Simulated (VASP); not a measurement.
Be4TeSe3:

```
Be Te Se
1.0
     3.81158    0.00000    0.00000
     0.00000    3.81158    0.00000
     0.00000    0.00000   10.80152
Be Te Se
4 1 3
Direct
  0.00000 0.00000 0.24707
  0.50000 0.50000 0.00000
  0.00000 0.00000 0.75293
  0.50000 0.50000 0.50000
  0.00000 0.00000 0.00000
  0.50000 0.50000 0.75039
  0.00000 0.00000 0.50000
  0.50000 0.50000 0.24961
```

The cell was built by a generator and needn't be a form met in nature.

| Item | Value |
| --- | --- |
| Program | VASP 6.6.1 |
| Task | relaxation of cell and atoms |
| Functional | PBE |
| Potentials or basis | VASP PAW PBE potentials, release 64 (Be, Te, Se) |
| Cutoff | 520 eV |
| k mesh | 4 × 4 × 2 |
| Occupations | gaussian, width 0.15 eV |
| Spin | no spin polarisation |

At the start: pressure -10.3 GPa; volume 19.62 Å³/atom.

Question: Where does the relaxation end?

Answer: Over 9 steps the energy falls by 153.1 meV/atom and the volume is 16.26 Å³/atom (-17.1 %); space group P4/mmm (No. 123, to 0.05 Å).

The path:
```tsv
step	energy change (eV)	largest force (eV/Å)	pressure (GPa)	volume (Å³)
1	0.0000	0.4243	-10.32	156.93
2	-1.0676	0.6436	-0.17	129.93
3	-1.0687	0.6487	0.16	129.30
4	-1.1192	0.5435	0.22	129.08
5	-1.2067	0.1869	0.77	128.38
6	-1.2089	0.1653	1.03	128.19
7	-1.2172	0.1100	-0.87	131.44
8	-1.2193	0.1267	-0.34	130.41
9	-1.2252	0.0522	-0.11	130.04
```

Final structure:
```
CELL_PARAMETERS angstrom
3.62658 0.00000 0.00000
0.00000 3.62658 0.00000
0.00000 0.00000 9.88777
ATOMIC_POSITIONS crystal
Be 0.00000 0.00000 0.26567
Be 0.50000 0.50000 0.00000
Be 0.00000 0.00000 0.73433
Be 0.50000 0.50000 0.50000
Te 0.00000 0.00000 0.00000
Se 0.50000 0.50000 0.74130
Se 0.00000 0.00000 0.50000
Se 0.50000 0.50000 0.25870
```

Caveat: the k mesh is coarse (spacing up to 0.41 Å⁻¹), so the values aren't converged; the volume moved by over 15 % at a fixed basis, so the end points are rough; the relaxation stopped at a loose force limit of 0.08 eV/Å, so its end isn't a converged minimum.

Timing: the PBE cell relaxation behind this (8 atoms in its input) needed 59 s of wall time on one MPI rank of Intel Xeon 6975P-C (Granite Rapids). Command: `mpirun -np 1 vasp_std > vasp.out`. The host was shared with other jobs, which can slow a run.
